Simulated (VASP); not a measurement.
Calculation: PBEsol GGA, VASP's PBE PAW potentials (set 64) (plane waves; VASP 6.6.1).

VASP ran on this input.

### POSCAR
```
CrPd3
1
    3.8908800000     0.0000000000     0.0000000000
    0.0000000000     3.8908800000     0.0000000000
    0.0000000000     0.0000000000     3.8908800000
Cr Pd
1 3
Direct
  0.0002750000   0.0204350000   0.0034820000
  0.0071620000   0.4985790000   0.5024330000
  0.5090020000  -0.0116810000   0.4865080000
  0.4835610000   0.4926660000   0.0075770000
```

File KPOINTS:
```
Automatic mesh
0
Gamma
9 9 9
0 0 0
```

### INCAR
```
ALGO = Normal
EDIFF = 1E-6
ENCUT = 300
GGA = PS
ISIF = 2
ISMEAR = 0
ISPIN = 2
LASPH = .True.
LCHARG = .False.
LMAXMIX = 4
LORBIT = 11
LREAL = .False.
LWAVE = .False.
NELM = 100
PREC = Accurate
SIGMA = 0.272
SYSTEM = CrPd3
```

POTCAR, in this order: Cr_pv Pd (PBE.64 set). Program: vasp_std. The INCAR's line for the spin-polarised start is left out here.

The run wrote:

File OUTCAR:
```
 ion  position               nearest neighbor table
   1  0.000  0.020  0.003-   4 2.63   3 2.68   2 2.69   2 2.69   4 2.72   3 2.73   3 2.78   4 2.78
                             2 2.81   2 2.81   3 2.82   4 2.87
   2  0.007  0.499  0.502-   4 2.67   1 2.69   1 2.69   4 2.70   3 2.72   3 2.73   3 2.78   3 2.79
                             4 2.80   1 2.81   1 2.81   4 2.83
   3  0.509  0.988  0.487-   4 2.68   1 2.68   4 2.71   2 2.72   2 2.73   1 2.73   2 2.78   1 2.78
                             2 2.79   4 2.80   4 2.82   1 2.82
   4  0.484  0.493  0.008-   1 2.63   2 2.67   3 2.68   2 2.70   3 2.71   1 2.72   1 2.78   3 2.80
                             2 2.80   3 2.82   2 2.83   1 2.87
  LATTYP: Found a simple cubic cell.
 ALAT       =     3.8908800000
 Subroutine PRICEL returns:
 Original cell was already a primitive cell.
 Subroutine GETGRP returns: Found  1 space group operations
The static configuration has the point symmetry C_1 .
The dynamic configuration has the point symmetry C_1 .
The overall configuration has the point symmetry C_1 .
 Subroutine INISYM returns: Found  1 space group operations
 Subroutine IBZKPT returns following result:
 Found    365 irreducible k-points:

 Following reciprocal coordinates:
            Coordinates               Weight
  0.000000  0.000000  0.000000      1.000000
  0.111111  0.000000  0.000000      2.000000
  0.000000  0.111111  0.000000      2.000000
  0.000000  0.000000  0.111111      2.000000
  0.222222  0.000000  0.000000      2.000000
  0.000000  0.222222  0.000000      2.000000
  0.000000  0.000000  0.222222      2.000000
  0.333333  0.000000  0.000000      2.000000
  0.000000  0.333333  0.000000      2.000000
  0.000000  0.000000  0.333333      2.000000
  0.444444  0.000000  0.000000      2.000000
  0.000000  0.444444  0.000000      2.000000
  0.000000  0.000000  0.444444      2.000000
  0.111111  0.111111  0.000000      2.000000
  0.000000  0.111111  0.111111      2.000000
  0.111111  0.000000  0.111111      2.000000
 -0.111111  0.111111  0.000000      2.000000
 -0.111111  0.000000  0.111111      2.000000
  0.000000 -0.111111  0.111111      2.000000
  0.222222  0.111111  0.000000      2.000000
  0.000000  0.222222  0.111111      2.000000
  0.111111  0.000000  0.222222      2.000000
 -0.111111  0.222222  0.000000      2.000000
 -0.222222  0.000000  0.111111      2.000000
  0.000000  0.111111  0.222222      2.000000
  0.000000 -0.222222  0.111111      2.000000
 -0.111111  0.000000  0.222222      2.000000
  0.222222  0.000000  0.111111      2.000000
  0.000000 -0.111111  0.222222      2.000000
  0.222222 -0.111111  0.000000      2.000000
  0.111111  0.222222  0.000000      2.000000
  0.333333  0.111111  0.000000      2.000000
  0.000000  0.333333  0.111111      2.000000
  0.111111  0.000000  0.333333      2.000000
 -0.111111  0.333333  0.000000      2.000000
 -0.333333  0.000000  0.111111      2.000000
  0.000000  0.111111  0.333333      2.000000
  0.000000 -0.333333  0.111111      2.000000
 -0.111111  0.000000  0.333333      2.000000
  0.333333  0.000000  0.111111      2.000000
   k-points           NKPTS =    365   k-points in BZ     NKDIM =    365   number of bands    NBANDS=     27
   number of dos      NEDOS =    301   number of ions     NIONS =      4
   total plane-waves  NPLWV =  13824
   dimension x,y,z NGX =    24 NGY =   24 NGZ =   24
   dimension x,y,z NGXF=    48 NGYF=   48 NGZF=   48
   ions per type =               1   3
   PREC   = accura    normal or accurate (medium, high low for compatibility)
   ISTART =      0    job   : 0-new  1-cont  2-samecut
   ICHARG =      2    charge: 1-file 2-atom 10-const
   ISPIN  =      2    spin polarized calculation?
   LNONCOLLINEAR =      F non collinear calculations
   LSORBIT =      F    spin-orbit coupling
...
```

File OSZICAR:
```
       N       E                     dE             d eps       ncg     rms          rms(c)
DAV:   1     0.231534674246E+03    0.23153E+03   -0.15757E+04 42828   0.107E+03
DAV:   2    -0.219439439207E+02   -0.25348E+03   -0.24296E+03 41839   0.313E+02
DAV:   3    -0.316360205469E+02   -0.96921E+01   -0.93352E+01 43234   0.656E+01
DAV:   4    -0.318372667709E+02   -0.20125E+00   -0.20045E+00 47493   0.865E+00
DAV:   5    -0.318420616647E+02   -0.47949E-02   -0.47942E-02 45552   0.131E+00    0.209E+01
DAV:   6    -0.444001886467E+02   -0.12558E+02   -0.13536E+02 43363   0.616E+01    0.502E+01
DAV:   7    -0.283693685517E+02    0.16031E+02   -0.40364E+01 43628   0.913E+01    0.105E+01
DAV:   8    -0.281905237884E+02    0.17884E+00   -0.23656E+00 39462   0.111E+01    0.455E+00
DAV:   9    -0.283106337987E+02   -0.12011E+00   -0.50188E-01 44442   0.404E+00    0.281E+00
DAV:  10    -0.283402870035E+02   -0.29653E-01   -0.14805E-01 49936   0.281E+00    0.156E+00
DAV:  11    -0.283353490275E+02    0.49380E-02   -0.32625E-02 42763   0.164E+00    0.995E-01
DAV:  12    -0.283399829447E+02   -0.46339E-02   -0.60289E-03 44777   0.741E-01    0.502E-01
DAV:  13    -0.283411221193E+02   -0.11392E-02   -0.35200E-03 45515   0.587E-01    0.131E-01
DAV:  14    -0.283412121717E+02   -0.90052E-04   -0.35158E-04 41456   0.196E-01    0.419E-02
DAV:  15    -0.283412231336E+02   -0.10962E-04   -0.26550E-05 47022   0.384E-02    0.179E-02
DAV:  16    -0.283412243498E+02   -0.12162E-05   -0.43105E-06 33413   0.134E-02    0.759E-03
DAV:  17    -0.283412243779E+02   -0.28079E-07   -0.53619E-07 21167   0.545E-03
   1 F= -.28341224E+02 E0= -.28240604E+02  d E =-.201241E+00  mag=     2.7579
```

OUTCAR:
```
------------------------ aborting loop because EDIFF is reached ----------------------------------------
  FORCE on cell =-STRESS in cart. coord.  units (eV):
  Direction    XX          YY          ZZ          XY          YZ          ZX
  --------------------------------------------------------------------------------------
  Total       -2.4239342     -2.4063444     -2.3914775      0.0841203      0.0371307     -0.0449219
  in kB      -65.9307322    -65.4522906    -65.0479128      2.2880636      1.0099499     -1.2218715
  external PRESSURE =     -65.4769785 kB  Pullay stress =       0.0000000 kB
  volume of cell :       58.90
      direct lattice vectors                 reciprocal lattice vectors
     3.890880000  0.000000000  0.000000000     0.257011267  0.000000000  0.000000000
     0.000000000  3.890880000  0.000000000     0.000000000  0.257011267  0.000000000
     0.000000000  0.000000000  3.890880000     0.000000000  0.000000000  0.257011267
 POSITION                                       TOTAL-FORCE (eV/Angst)
 -----------------------------------------------------------------------------------
      0.00107      0.07951      0.01355        -0.055780     -0.437976     -0.127088
      0.02787      1.93991      1.95491        -0.441626     -0.040854      0.109010
      1.98047      3.84543      1.89294        -0.109361      0.350809      0.543250
      1.88148      1.91690      0.02948         0.606766      0.128021     -0.525172
 -----------------------------------------------------------------------------------
    total drift:                                0.000459      0.000422     -0.000844
  FREE ENERGIE OF THE ION-ELECTRON SYSTEM (eV)
  ---------------------------------------------------
  free  energy   TOTEN  =       -28.3412243779 eV

  energy  without entropy=      -28.1399834939  energy(sigma->0) =      -28.24060394

 total charge

# of ion       s       p       d       tot
------------------------------------------
    1        0.321   6.222   3.992  10.535
    2        0.515   0.519   8.453   9.488
    3        0.514   0.517   8.453   9.483
    4        0.517   0.521   8.454   9.492
--------------------------------------------------
tot          1.867   7.779  29.352  38.998

 magnetization (x)

# of ion       s       p       d       tot
------------------------------------------
    1        0.019   0.031   2.791   2.842
    2       -0.015  -0.000  -0.067  -0.083
    3       -0.015  -0.000  -0.069  -0.084
    4       -0.015  -0.000  -0.069  -0.085
--------------------------------------------------
tot         -0.026   0.031   2.586   2.590
```
(Selected blocks of OUTCAR.)

At this cut-off the stress carries a Pulay error, which pulls relaxed volumes low. The run has a spin-polarised start. Cr was started with a moment of 3 μB and Pd with none. With one Cr per cell, all Cr moments are parallel, and other spin orders were not tried in this run.

The structure comes from a computed database's CrPd3 entry; how it stands against other phases isn't given here. The cell was not relaxed at this level, atoms are displaced from their ideal sites.
